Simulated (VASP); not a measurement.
# Si16CO: single point with PBE

Si16CO, a slab with vacuum:

```xyz
18
Lattice="7.7354 0.0000 0.0000 0.0000 7.7354 0.0000 0.0000 0.0000 22.1119" Properties=species:S:1:pos:R:3 pbc="T T T"
Si    0.0000    1.9339    4.0000
Si    0.0000    5.8016    4.0000
Si    3.8677    1.9339    4.0000
Si    3.8677    5.8016    4.0000
Si    0.0000    0.0000    5.3674
Si    0.0000    3.8677    5.3674
Si    3.8677    0.0000    5.3674
Si    3.8677    3.8677    5.3674
Si    1.9339    0.0000    6.7707
Si    1.9339    3.8677    6.7707
Si    5.8016    0.0000    6.7707
Si    5.8016    3.8677    6.7707
Si    1.9339    1.9339    8.1119
Si    1.9339    5.8016    8.1119
Si    5.8016    1.9339    8.1119
Si    5.8016    5.8016    8.1119
C     3.8677    5.8016    7.2019
O     3.6077    6.7719    7.7819
```

```json
{
 "Program": "VASP 6.6.1",
 "Task": "single point",
 "Functional": "PBE",
 "Potentials or basis": "VASP PAW PBE potentials, release 64 (Si, C, O)",
 "Cutoff": "520 eV",
 "k mesh": "4 × 4 × 1",
 "Occupations": "gaussian, width 0.05 eV",
 "Spin": "no spin polarisation",
 "Dipole correction": "yes",
 "Further INCAR settings": "LREAL = Auto; ALGO = Fast; EDIFF = 1e-06; NBANDS = 52"
}
```

- Largest force: 9.174 eV/Å
- Band gap on the k mesh: none (metal or under the smearing width)

Forces in eV/Å, atoms in the order of the input:
```
Si   0.027 -0.011  0.230
Si  -0.023  0.079  0.258
Si  -0.044 -0.036 -0.019
Si  -0.088  0.087  0.635
Si  -0.131  0.276 -0.336
Si   0.017  0.055 -0.311
Si   0.026  0.788 -1.119
Si   0.105 -0.435 -0.317
Si  -1.618  1.076 -1.286
Si   0.155 -0.530 -0.545
Si   0.944  0.574 -0.674
Si   0.223 -0.555 -0.295
Si  -0.040  0.103  0.376
Si  -1.798 -0.187  0.975
Si   0.089  0.019  0.162
Si   0.339 -0.614 -0.004
C    3.517 -7.527 -3.606
O   -1.697  6.838  5.876
```

Levels at points of the mesh, in eV from the Fermi level:
| k point | band 34 | band 35 | band 36 | band 37 | band 38 | band 39 | band 40 | band 41 |
| --- | --- | --- | --- | --- | --- | --- | --- | --- |
| (0.00, 0.00, 0.00) | -0.72 | -0.30 | -0.11 | -0.08 | 0.06 | 0.31 | 0.60 | 0.72 |
| (0.50, 0.00, 0.00) | -0.70 | -0.64 | -0.25 | -0.16 | 0.33 | 0.66 | 0.80 | 0.86 |
| (0.00, 0.50, 0.00) | -0.63 | -0.53 | -0.21 | -0.19 | -0.13 | -0.06 | 0.02 | 0.63 |
| (0.50, 0.50, 0.00) | -0.40 | -0.37 | -0.31 | -0.20 | 0.41 | 0.52 | 0.61 | 0.68 |

It took 10 min on 1 thread of Intel(R) Xeon(R) 6975P-C (Granite Rapids), with other jobs on the host, peak memory 1.3 GiB.

Caveat: the standard files for N, O and F lose accuracy on very short bonds.
